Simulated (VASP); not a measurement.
OSZICAR of a VASP run on NaI (rock salt):

OSZICAR:
```
       N       E                     dE             d eps       ncg     rms          rms(c)
DAV:   1     0.733334010807E+02    0.73333E+02   -0.65156E+03   668   0.106E+03
DAV:   2     0.101862392985E+01   -0.72315E+02   -0.67933E+02   693   0.222E+02
DAV:   3    -0.526760337379E+01   -0.62862E+01   -0.62505E+01   804   0.663E+01
DAV:   4    -0.545014300860E+01   -0.18254E+00   -0.18244E+00   756   0.121E+01
DAV:   5    -0.545551322920E+01   -0.53702E-02   -0.53701E-02   836   0.212E+00    0.161E+00
DAV:   6    -0.539182046742E+01    0.63693E-01   -0.90260E-02   765   0.199E+00    0.111E+00
DAV:   7    -0.538260934570E+01    0.92111E-02   -0.75515E-02   759   0.168E+00    0.591E-01
DAV:   8    -0.538479204935E+01   -0.21827E-02   -0.53827E-03   678   0.709E-01    0.149E-01
DAV:   9    -0.538475671697E+01    0.35332E-04   -0.13611E-04   753   0.129E-01    0.440E-02
DAV:  10    -0.538477266016E+01   -0.15943E-04   -0.43952E-05   738   0.802E-02    0.684E-03
DAV:  11    -0.538477295277E+01   -0.29260E-06   -0.47544E-06   717   0.246E-02    0.213E-03
DAV:  12    -0.538477321379E+01   -0.26102E-06   -0.53829E-07   747   0.602E-03    0.101E-03
DAV:  13    -0.538477326704E+01   -0.53253E-07   -0.90562E-09   468   0.999E-04
   1 F= -.53847733E+01 E0= -.53847733E+01  d E =-.280533E-18
```

Which electronic solver shows in the log?

It is blocked Davidson (ALGO = Normal, or the opening steps of other solvers). The INCAR had ALGO = Normal.

Can the final energy be trusted as converged?

The calculation finished and met its thresholds. It stopped with EDIFF = 1E-7, NELM = 100 (PBE GGA, plane waves, VASP's PBE PAW potentials (set 64)).

The compound is NaI in the rock salt structure. This cell was strained or had an atom moved on purpose.
